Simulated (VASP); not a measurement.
# SrY2Bi2 (P-1) in VASP: single point with PBEsol

Aim: the single point of SrY2Bi2 with PBEsol.

All numbers are computed with VASP 6.6.1; they aren't measurements. Logs are shortened: lines on timing, memory, paths and dates and some standing lists are left out, and cuts for length are marked.

### 1 The cell of the first run

The typed cell holds 5 atoms: a = 4.859 Å, b = 4.864 Å, c = 8.478 Å, α = 89.80°, β = 89.81°, γ = 60.20°.

### 2 Single point, PBEsol

Contents of INCAR:

```
SYSTEM = SrY2Bi2
PREC     = Accurate       ! precision mode
ENCUT    = 520            ! plane-wave cutoff, eV
EDIFF    = 1E-6           ! SCF threshold, eV
ISMEAR   = -1             ! smearing method
SIGMA    = 0.1            ! smearing width, eV
LREAL    = .FALSE.        ! projectors in reciprocal space
LASPH    = .TRUE.         ! aspherical terms in the spheres
NELM     = 100            ! most SCF steps
ALGO     = Normal         ! electronic algorithm
ISIF     = 2              ! what is computed and relaxed
LWAVE    = .FALSE.        ! write WAVECAR
LCHARG   = .FALSE.        ! write CHGCAR
GGA      = PS             ! functional
NBANDS   = 39             ! bands
```

Contents of KPOINTS:

```
Automatic mesh
0
Gamma
  4 4 3
  0.5 0.5 0.5
```

Contents of POSCAR:

```
SrY2Bi2
1.0
    2.4355250542      4.2044163506      0.0080023106
   -2.4406853751      4.2074134146      0.0076854025
   -0.0011344383      0.0173920002      8.4784532668
Sr Y Bi
1 2 2
Direct
    0.0041132939      0.9625086642     -0.0221312466
    0.3383268118      0.2957610603      0.6045043862
    0.6699080091      0.6292511721      0.3512306442
    0.3370977943      0.2958364221      0.2086572671
    0.6711270909      0.6291816813      0.7470749491
```

Potentials or basis: VASP PAW PBE potentials, release 64 (Sr_sv, Y_sv, Bi_d).

On the command line:

```sh
$ cat potpaw_PBE.64/Sr_sv/POTCAR potpaw_PBE.64/Y_sv/POTCAR potpaw_PBE.64/Bi_d/POTCAR > POTCAR
$ mpirun -np 1 vasp_std > vasp.out
```

OUTCAR:

```text
SYSTEM = SrY2Bi2
   PREC = Accurate
   ENCUT = 520
   EDIFF = 1E-6
   ISMEAR = -1
   LREAL = .FALSE.
   LASPH = .TRUE.
   NELM = 100
   ISIF = 2
   GGA = PS

 ion  position               nearest neighbor table
   1  0.004  0.963  0.978-   4 3.42   5 3.42   4 3.42   5 3.42   4 3.42   5 3.42   3 4.22   2 4.22
                             2 4.23   3 4.23   3 4.24   2 4.24
   2  0.338  0.296  0.605-   5 3.06   5 3.06   5 3.06   4 3.36   3 3.52   3 3.54   3 3.55   1 4.22
                             1 4.23   1 4.24
   3  0.670  0.629  0.351-   4 3.06   4 3.06   4 3.06   5 3.36   2 3.52   2 3.54   2 3.55   1 4.22
                             1 4.23   1 4.24
   4  0.337  0.296  0.209-   3 3.06   3 3.06   3 3.06   2 3.36   1 3.42   1 3.42   1 3.42
   5  0.671  0.629  0.747-   2 3.06   2 3.06   2 3.06   3 3.36   1 3.42   1 3.42   1 3.42

  LATTYP: Found a triclinic cell.
 ALAT       =     4.8640859169
 B/A-ratio  =     0.9989349770
 C/A-ratio  =     1.7430759501
 COS(alpha) =     0.0033548687
 COS(beta)  =     0.0034215428
 COS(gamma) =     0.4969688688

  Lattice vectors:

 A1 = (   2.4406853751,  -4.2074134146,  -0.0076854025)
 A2 = (  -2.4355250542,  -4.2044163506,  -0.0080023106)
 A3 = (   0.0011344383,  -0.0173920002,  -8.4784532668)

Analysis of symmetry for initial positions (statically):
=====================================================================
 Subroutine PRICEL returns:
 Original cell was already a primitive cell.

 Routine SETGRP: Setting up the symmetry group for a
 triclinic supercell.

 Subroutine GETGRP returns: Found  2 space group operations
 (whereof  1 operations were pure point group operations)
 out of a pool of  2 trial point group operations.

The static configuration has the point symmetry C_1 .
 The point group associated with its full space group is S_2 .

Analysis of symmetry for dynamics (positions and initial velocities):
=====================================================================
 Subroutine PRICEL returns:
 Original cell was already a primitive cell.

 Routine SETGRP: Setting up the symmetry group for a
 triclinic supercell.

 Subroutine GETGRP returns: Found  2 space group operations
 (whereof  1 operations were pure point group operations)
 out of a pool of  2 trial point group operations.

The dynamic configuration has the point symmetry C_1 .
 The point group associated with its full space group is S_2 .

 Subroutine INISYM returns: Found  2 space group operations
 (whereof  1 operations are pure point group operations),
 and found     1 'primitive' translations

----------------------------------------------------------------------------------------

                                     Primitive cell

  volume of cell :     173.8832

  direct lattice vectors                    reciprocal lattice vectors
     2.435525054  4.204416351  0.008002311     0.205150445  0.119006455 -0.000216670
    -2.440685375  4.207413415  0.007685402    -0.205004278  0.118754943 -0.000271034
    -0.001134438  0.017392000  8.478453267    -0.000007801 -0.000219970  0.117946492

  length of vectors
     4.858905553  4.864085917  8.478471181     0.237169324  0.236916787  0.117946697

  position of ions in fractional coordinates (direct lattice)
     0.004113294  0.962508664  0.977868753
     0.338326812  0.295761060  0.604504386
     0.669908009  0.629251172  0.351230644
     0.337097794  0.295836422  0.208657267
     0.671127091  0.629181681  0.747074949

  ion indices of the primitive-cell ions
   primitive index   ion index
                 1           1
                 2           2
                 3           3
                 4           4
                 5           5

----------------------------------------------------------------------------------------

 KPOINTS: Automatic mesh

Automatic generation of k-mesh.
 Grid dimensions read from file:
 generate k-points for:    4    4    3

 Generating k-lattice:

  Cartesian coordinates                     Fractional coordinates (reciprocal lattice)
     0.051287611  0.029751614 -0.000054168     0.250000000  0.000000000  0.000000000
    -0.051251069  0.029688736 -0.000067759    -0.000000000  0.250000000  0.000000000
    -0.000002600 -0.000073323  0.039315497     0.000000000  0.000000000  0.333333333

  Length of vectors
     0.059292331  0.059229197  0.039315566

  Shift w.r.t. Gamma in fractional coordinates (k-lattice)
     0.500000000  0.500000000  0.500000000

 Subroutine IBZKPT returns following result:
 ===========================================

 Found     24 irreducible k-points:

 Following reciprocal coordinates:
            Coordinates               Weight
  0.125000  0.125000  0.166667      2.000000
  0.375000  0.125000  0.166667      2.000000
 -0.375000  0.125000  0.166667      2.000000
 -0.125000  0.125000  0.166667      2.000000
  0.125000  0.375000  0.166667      2.000000
  0.375000  0.375000  0.166667      2.000000
[... 16 lines left out ...]
 -0.375000  0.375000  0.500000      2.000000
 -0.125000  0.375000  0.500000      2.000000
   k-points           NKPTS =     24   k-points in BZ     NKDIM =     24   number of bands    NBANDS=     39
   number of dos      NEDOS =    301   number of ions     NIONS =      5
   total plane-waves  NPLWV =  82944
   dimension x,y,z NGX =    36 NGY =   36 NGZ =   64
   dimension x,y,z NGXF=    72 NGYF=   72 NGZF=  128
   ions per type =               1   2   2
   NGX,Y,Z   is equivalent  to a cutoff of  12.32, 12.30, 12.55 a.u.
   NGXF,Y,Z  is equivalent  to a cutoff of  24.63, 24.61, 25.10 a.u.
 SYSTEM =  SrY2Bi2
   PREC   = accura    normal or accurate (medium, high low for compatibility)
   ISTART =      0    job   : 0-new  1-cont  2-samecut
   ICHARG =      2    charge: 1-file 2-atom 10-const
   ISPIN  =      1    spin polarized calculation?
   LNONCOLLINEAR =      F non collinear calculations
   LSORBIT =      F    spin-orbit coupling
   LASPH  =      T    aspherical Exc in radial PAW
   ENCUT  =  520.0 eV  38.22 Ry    6.18 a.u.   9.03  9.04 15.76*2*pi/ulx,y,z
   NELM   =    100;   NELMIN=  2; NELMDL= -5     # of ELM steps
   EDIFF  = 0.1E-05   stopping-criterion for ELM
   LREAL  =      F    real-space projection
   EDIFFG = 0.1E-04   stopping-criterion for IOM
   NSW    =      0    number of steps for IOM
   IBRION =     -1    ionic relax: 0-MD 1-quasi-New 2-CG
   NFREE  =      0    steps in history (QN), initial steepest desc. (CG)
   ISIF   =      2    stress and relaxation
   ISYM   =      2    0-nonsym 1-usesym 2-fastsym
   POTIM  = 0.5000    time-step for ionic-motion
   TEBEG  =    0.0;   TEEND  =   0.0 temperature during run
   PSTRESS=    0.0 pullay stress
   NELECT =      62.0000    total number of electrons
   NUPDOWN=      -1.0000    fix difference up-down
   EMIN   =  10.00;   EMAX   =-10.00  energy-range for DOS
   EFERMI =   0.00;   METHOD = LEGACY
   ISMEAR =    -1;   SIGMA  =   0.10  broadening in eV -4-tet -1-fermi 0-gaus
   EFERMI_NEDOS =   21; number of points for ismear=-14 and -15
   IALGO  =     38    algorithm
   IMIX   =      4    mixing-type and parameters
     AMIX     =   0.40;   BMIX     =  1.00
     AMIX_MAG =   1.60;   BMIX_MAG =  1.00
  volume/ion in A,a.u.               =      34.78       234.68
  Fermi-wavevector in a.u.,A,eV,Ry     =   1.160877  2.193739 18.335688  1.347635
  Thomas-Fermi vector in A             =   2.297455
   LORBIT       =      0    0 simple, 1 ext, 2 COOP (PROOUT), +10 PAW based schemes
   GGA     = PS    functional components
   LHFCALC =     F    Hartree Fock is set to
   AEXX    =    0.0000 exact exchange contribution
   IVDW    =     0    specifies the selected vdW correction
   LEPSILON=     F    determine dielectric tensor
   LRPA    =     F    only Hartree local field effects (RPA)
 non-spin polarized calculation
  energy-cutoff  :      520.00
  volume of cell :      173.88
 maximum number of plane-waves:      4699
   NGX = 19   NGY = 19   NGZ = 31

 number of electron      62.0000000 magnetization

 Free energy of the ion-electron system (eV)
  ---------------------------------------------------
  ext. energy  EPLUGINS =         0.00000000
  ---------------------------------------------------
  free energy    TOTEN  =       -27.49975662 eV

  energy without entropy =      -27.34044235  energy(sigma->0) =      -27.42009949

 E-fermi :   4.4767     XC(G=0):  -9.3053

 val. band max:        4.4759387566   @ k =  -0.3750  -0.3750   0.1667
 cond. band min:       4.4898837109   @ k =   0.3750   0.3750   0.5000
 fundamental gap:      0.0139449542
 Fermi energy:         4.4766506171

 k-point     1 :       0.1250    0.1250    0.1667
  band No.  band energies     occupation
      1     -38.7944      2.00000
      2     -38.7581      2.00000
      3     -31.5085      2.00000
      4     -18.9472      2.00000
      5     -18.9463      2.00000
      6     -18.9284      2.00000
[... 31 lines left out ...]
     38       7.0596      0.00000
     39       7.2174      0.00000

 k-point     2 :       0.3750    0.1250    0.1667
  band No.  band energies     occupation
      1     -38.7872      2.00000
      2     -38.7645      2.00000
      3     -31.5075      2.00000
      4     -18.9600      2.00000
      5     -18.9403      2.00000
      6     -18.9297      2.00000
[... 31 lines left out ...]
     38       7.0964      0.00000
     39       7.1823      0.00000

 k-point     3 :      -0.3750    0.1250    0.1667
  band No.  band energies     occupation
      1     -38.7826      2.00000
      2     -38.7688      2.00000
      3     -31.5071      2.00000
      4     -18.9621      2.00000
      5     -18.9399      2.00000
      6     -18.9285      2.00000
[... 31 lines left out ...]
     38       6.7164      0.00000
     39       7.0631      0.00000

 k-point     4 :      -0.1250    0.1250    0.1667
  band No.  band energies     occupation
      1     -38.7919      2.00000
      2     -38.7603      2.00000
      3     -31.5081      2.00000
      4     -18.9550      2.00000
      5     -18.9366      2.00000
      6     -18.9349      2.00000
[... 31 lines left out ...]
     38       7.0634      0.00000
     39       7.4390      0.00000
[... 754 lines left out ...]
     38       6.9362      0.00000
     39       7.2474      0.00000

 k-point    23 :      -0.3750    0.3750    0.5000
  band No.  band energies     occupation
      1     -38.7777      2.00000
      2     -38.7736      2.00000
      3     -31.5069      2.00000
      4     -18.9671      2.00000
      5     -18.9333      2.00000
      6     -18.9321      2.00000
[... 31 lines left out ...]
     38       7.0672      0.00000
     39       7.1926      0.00000

 k-point    24 :      -0.1250    0.3750    0.5000
  band No.  band energies     occupation
      1     -38.7825      2.00000
      2     -38.7689      2.00000
      3     -31.5071      2.00000
      4     -18.9619      2.00000
      5     -18.9401      2.00000
      6     -18.9288      2.00000
[... 31 lines left out ...]
     38       6.9234      0.00000
     39       7.1500      0.00000

------------------------ aborting loop because EDIFF is reached ----------------------------------------

  FORCE on cell =-STRESS in cart. coord.  units (eV):
  Direction    XX          YY          ZZ          XY          YZ          ZX
  --------------------------------------------------------------------------------------
  -------------------------------------------------------------------------------------
  Total       -0.0550938     -0.0455545     -0.0205973      0.0052283      0.0005517     -0.0010267
  in kB       -0.5076394     -0.4197437     -0.1897854      0.0481744      0.0050830     -0.0094601
  external PRESSURE =      -0.3723895 kB  Pullay stress =       0.0000000 kB

 VOLUME and BASIS-vectors are now :
 -----------------------------------------------------------------------------
  energy-cutoff  :      520.00
  volume of cell :      173.88
      direct lattice vectors                 reciprocal lattice vectors
     2.435525054  4.204416351  0.008002311     0.205150445  0.119006455 -0.000216670
    -2.440685375  4.207413415  0.007685402    -0.205004278  0.118754943 -0.000271034
    -0.001134438  0.017392000  8.478453267    -0.000007801 -0.000219970  0.117946492

 POSITION                                       TOTAL-FORCE (eV/Angst)
 -----------------------------------------------------------------------------------
     -2.34027      4.08397      8.29824        -0.000000      0.000000      0.000000
      0.10146      2.67737      5.13024        -0.001518      0.002539      0.003603
      0.09538      5.47020      2.98809         0.001518     -0.002539     -0.003603
      0.09873      2.66563      1.77406         0.000379     -0.000175      0.010572
      0.09806      5.48192      6.34425        -0.000379      0.000175     -0.010572
 -----------------------------------------------------------------------------------
    total drift:                               -0.015870     -0.004978      0.059254

  FREE ENERGIE OF THE ION-ELECTRON SYSTEM (eV)
  ---------------------------------------------------
  free  energy   TOTEN  =       -27.4997566229 eV

  energy  without entropy=      -27.3404423480  energy(sigma->0) =      -27.42009949
```

Run time: 100 s. Hardware: 1 thread of AMD EPYC 9R45 (Zen 5), shared host; peak memory 0.35 GiB.

What came out:

- Free energy: -27.4998 eV
- Pressure: 0.0 GPa
- Largest force: 0.011 eV/Å
- Band gap on the k mesh: zero (bands 31 and 32 overlap by 0.25 eV)

Forces on the atoms (eV/Å):
```
Sr   0.000  0.000  0.000
Y   -0.002  0.003  0.004
Y    0.002 -0.003 -0.004
Bi   0.000  0.000  0.011
Bi   0.000  0.000 -0.011
```

Caveat: the k points lie up to 0.37 Å⁻¹ apart; the PAW data sets were made with another functional, which shifts forces and pressure a little; spin-orbit coupling is left out, which moves the levels of the heavy elements.
